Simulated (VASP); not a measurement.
Set up this calculation in VASP 6.6.1, as the native input.

```
Task                   : single point
Functional             : PBEsol
Potentials or basis    : VASP PAW PBE potentials, release 64 (Pt, Br)
Cutoff                 : 520 eV
k mesh                 : 5 × 5 × 4
Occupations            : gaussian, width 0.05 eV
Spin                   : collinear spin, ferromagnetic start
Starting moments       : [0.5, 0.0, 0.0] μB
Fixed moment           : 4 μB
Hubbard terms          : Pt d U = 4 eV
Further INCAR settings : ALGO = Normal; EDIFF = 1e-06; NBANDS = 23
```

The structure of PtBr2 lies in POSCAR:

```
PtBr2
1.0
    3.4753837400     -2.1304793700      0.0000000000
    3.4753837400      2.1304793700      0.0000000000
   -0.0034215600      0.0000000000      4.9010198600
Pt Br
1 2
Direct
    0.0000000000      0.0000000000      0.0000000000
    0.6879000000      0.6879000000      0.2889000000
    0.3121000000      0.3121000000      0.7111000000
```

The cell comes from a database or a generator and needn't be the stable form of this composition.

These files were run (other wordings do the same):

INCAR

```
SYSTEM = PtBr2
PREC = Accurate ; ENCUT = 520
EDIFF = 1E-6 ; ISMEAR = 0
SIGMA = 0.05 ; LREAL = .FALSE.
LASPH = .TRUE. ; NELM = 60
ALGO = Normal ; ISIF = 2
LWAVE = .FALSE. ; LCHARG = .TRUE.
ISPIN = 2 ; MAGMOM = 0.5 0 0
LORBIT = 11 ; NUPDOWN = 4
LMAXMIX = 4 ; LDAU = .TRUE.
LDAUTYPE = 2 ; LDAUL = 2 -1
LDAUU = 4 0 ; LDAUJ = 0 0
LDAUPRINT = 1 ; GGA = PS
LELF = .TRUE. ; LVHAR = .TRUE.
NBANDS = 23
```

KPOINTS

```
regular mesh
0
G
  5 5 4
  0 0 0
```

Potentials or basis: VASP PAW PBE potentials, release 64 (Pt, Br).

Command:

```console
$ cat potpaw_PBE.64/Pt/POTCAR potpaw_PBE.64/Br/POTCAR > POTCAR
$ mpirun -np 1 vasp_std > vasp.out
```

Results of the run:

- Pressure: 8.2 GPa
- Largest force: 0.533 eV/Å
- Net moment: 4.00 μB per cell
- Site moments: Pt +2.08; Br +0.68 μB
- Valence electrons inside the program's atomic spheres: Pt 8.97; Br 4.74

Caveat: the moment is held away from its start; the PAW data sets were made with another functional, which shifts forces and pressure a little; the total moment is fixed, so each spin has its own Fermi level.

Run time: 75 s on 1 thread of AMD EPYC 9R45 96-Core Processor (Zen 5), with other jobs on the host, peak memory 0.22 GiB.
